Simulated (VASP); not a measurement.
A convergence study with VASP on YN (rock salt): one setting is varied, all else stays as given below, so the limit is that of these other settings. The cell's lengths are 1 % over those of the tabulated start and one atom is moved, so it is off equilibrium.

```yaml
crystal:
  lattice:
    - [0.00000, 2.46440, 2.46440]
    - [2.46440, 0.00000, 2.46440]
    - [2.46440, 2.46440, 0.00000]
  atoms:
    - { symbol: Y, position: [0.00000, 0.00000, 0.00000] }
    - { symbol: N, position: [0.48770, 0.51229, 0.51230] }
```

Computed with PBE GGA, VASP's PBE PAW potentials (set 64) (plane waves; VASP). The tightest run used: 1000 eV cut-off, 10×10×10 Γ-centred mesh, Gaussian smearing of 0.050 eV, potentials Y_sv N.

Gaps are read on the run's mesh, which can miss a band edge.

```csv
setting,E (eV/atom),pressure (GPa),largest force (eV/Å),gap on the mesh (eV),plane waves
ENCUT = 250,-9.1570,-29.89,0.049,0.289,283
ENCUT = 300,-9.1119,-16.34,0.072,0.231,364
ENCUT = 350,-9.1116,-8.41,0.090,0.261,459
ENCUT = 400,-9.1145,-4.48,0.087,0.259,552
ENCUT = 450,-9.1132,-2.76,0.086,0.257,662
```

These are the cheaper rows. Estimate the results at ENCUT = 1000, and how far the last row shown lies from them.

```tsv
quantity	tightest run	last row shown is off by
E (eV/atom)	-9.1151	0.0019
pressure (GPa)	-2.13	-0.64
largest force (eV/Å)	0.086	0.001
gap on the mesh (eV)	0.258	0.000
```

Left out are rungs that failed or repeat a setting and relaxations that didn't move; long series are thinned to 24 rows.

The compound is YN in the rock salt structure. The cell was not relaxed at this level, it is distorted from the ideal structure.
